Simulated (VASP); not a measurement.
All values below come from PBEsol GGA, VASP's PBE PAW potentials (set 64) (plane waves; VASP 6.6.1).

The input files of a VASP run:

KPOINTS:
```
K-points
0
Gamma
12 12 12
```

### INCAR
```
SYSTEM = ZrN
PREC = Accurate
ENCUT = 520
EDIFF = 1E-6
NELM = 100
ALGO = Normal
LREAL = .FALSE.
LASPH = .TRUE.
ISMEAR = 1
SIGMA = 0.1
GGA = PS
LMAXMIX = 4
LWAVE = .FALSE.
LCHARG = .FALSE.
IBRION = 2
ISIF = 3
NSW = 60
EDIFFG = -0.01
```

**POSCAR**
```
ZrN
1
    0.0000000000     2.2900000000     2.2900000000
    2.2900000000     0.0000000000     2.2900000000
    2.2900000000     2.2900000000     0.0000000000
Zr N
1 1
Direct
  0.0000000000   0.0000000000   0.0000000000
  0.5000000000   0.5000000000   0.5000000000
```

POTCAR, in this order: Zr_sv N (PBE.64 set). Program: vasp_std.

Output

File OSZICAR:
```
       N       E                     dE             d eps       ncg     rms          rms(c)
DAV:   1     0.131238063530E+03    0.13124E+03   -0.95607E+03  1728   0.141E+03
DAV:   2    -0.178411520088E+02   -0.14908E+03   -0.14110E+03  2056   0.372E+02
DAV:   3    -0.244995632315E+02   -0.66584E+01   -0.65084E+01  2396   0.762E+01
DAV:   4    -0.247619517514E+02   -0.26239E+00   -0.26222E+00  2320   0.136E+01
DAV:   5    -0.247673095807E+02   -0.53578E-02   -0.53573E-02  2356   0.169E+00    0.229E+01
DAV:   6    -0.216696475880E+02    0.30977E+01   -0.15994E+01  2100   0.323E+01    0.986E+00
DAV:   7    -0.215841294567E+02    0.85518E-01   -0.10621E+00  2232   0.829E+00    0.660E+00
DAV:   8    -0.215615045059E+02    0.22625E-01   -0.22287E-01  2004   0.419E+00    0.972E-01
DAV:   9    -0.215551246556E+02    0.63799E-02   -0.59193E-02  2240   0.157E+00    0.462E-01
DAV:  10    -0.215546013541E+02    0.52330E-03   -0.46308E-03  2020   0.743E-01    0.203E-01
DAV:  11    -0.215545811830E+02    0.20171E-04   -0.33600E-04  2020   0.199E-01    0.320E-02
DAV:  12    -0.215545781262E+02    0.30568E-05   -0.63734E-06  2296   0.278E-02    0.777E-03
DAV:  13    -0.215545781729E+02   -0.46703E-07   -0.35885E-07  1200   0.694E-03
   1 F= -.21554578E+02 E0= -.21554830E+02  d E =-.215546E+02
       N       E                     dE             d eps       ncg     rms          rms(c)
DAV:   1    -0.217877915620E+02   -0.23321E+00   -0.85650E+00  1740   0.348E+01    0.703E+00
DAV:   2    -0.215697237071E+02    0.21807E+00   -0.45784E-01  1752   0.841E+00    0.207E+00
DAV:   3    -0.215311915445E+02    0.38532E-01   -0.29939E-01  2496   0.495E+00    0.994E-01
DAV:   4    -0.215353596002E+02   -0.41681E-02   -0.48399E-03  2088   0.858E-01    0.549E-01
DAV:   5    -0.215394421372E+02   -0.40825E-02   -0.34649E-03  2748   0.374E-01    0.200E-01
DAV:   6    -0.215404448196E+02   -0.10027E-02   -0.15284E-03  2792   0.274E-01    0.315E-02
DAV:   7    -0.215404470441E+02   -0.22244E-05   -0.13860E-05  1996   0.440E-02    0.159E-02
DAV:   8    -0.215404517532E+02   -0.47092E-05   -0.42101E-06  2020   0.282E-02    0.387E-03
DAV:   9    -0.215404516571E+02    0.96120E-07   -0.10092E-07   932   0.387E-03
   2 F= -.21540452E+02 E0= -.21540689E+02  d E =0.141265E-01
       N       E                     dE             d eps       ncg     rms          rms(c)
DAV:   1    -0.216579669340E+02   -0.11752E+00   -0.35275E+00  1740   0.227E+01    0.435E+00
DAV:   2    -0.215750180370E+02    0.82949E-01   -0.22284E-01  1768   0.577E+00    0.137E+00
DAV:   3    -0.215568763219E+02    0.18142E-01   -0.11368E-01  2492   0.315E+00    0.598E-01
DAV:   4    -0.215583785912E+02   -0.15023E-02   -0.19169E-03  2064   0.553E-01    0.322E-01
DAV:   5    -0.215598742033E+02   -0.14956E-02   -0.12001E-03  2720   0.214E-01    0.139E-01
DAV:   6    -0.215603309822E+02   -0.45678E-03   -0.70241E-04  2788   0.181E-01    0.220E-02
DAV:   7    -0.215603311147E+02   -0.13252E-06   -0.58285E-06  1928   0.294E-02
   3 F= -.21560331E+02 E0= -.21560578E+02  d E =-.575294E-02
```

File OUTCAR:
```
------------------------ aborting loop because EDIFF is reached ----------------------------------------
  FORCE on cell =-STRESS in cart. coord.  units (eV):
  Direction    XX          YY          ZZ          XY          YZ          ZX
  --------------------------------------------------------------------------------------
  Total       -0.0015970     -0.0015970     -0.0015970      0.0000000     -0.0000000      0.0000000
  in kB       -0.1083608     -0.1083608     -0.1083608      0.0000000     -0.0000000      0.0000000
  external PRESSURE =      -0.1083608 kB  Pullay stress =       0.0000000 kB
  volume of cell :       23.61
      direct lattice vectors                 reciprocal lattice vectors
     0.000000000  2.277060601  2.277060601    -0.219581332  0.219581332  0.219581332
     2.277060601  0.000000000  2.277060601     0.219581332 -0.219581332  0.219581332
     2.277060601  2.277060601  0.000000000     0.219581332  0.219581332 -0.219581332
  FREE ENERGIE OF THE ION-ELECTRON SYSTEM (eV)
  ---------------------------------------------------
  free  energy   TOTEN  =       -21.5603311147 eV

  energy  without entropy=      -21.5610708415  energy(sigma->0) =      -21.56057769

 reached required accuracy - stopping structural energy minimisation
```
(Selected blocks of OUTCAR.)

### CONTCAR
```
ZrN
   1.00000000000000
     0.0000000000000000    2.2770606005219660    2.2770606005219660
     2.2770606005219660    0.0000000000000000    2.2770606005219660
     2.2770606005219660    2.2770606005219660    0.0000000000000000
  Zr              N
     1     1
Direct
     0.0000000000000000    0.0000000000000000    0.0000000000000000
     0.5000000000000000    0.5000000000000000    0.5000000000000000
```

The compound is ZrN in the rock salt structure. This run relaxes it. Symmetry was kept, so distortions that lower it aren't found. The electron count is odd and the run is not spin-polarised, which forces a metal.
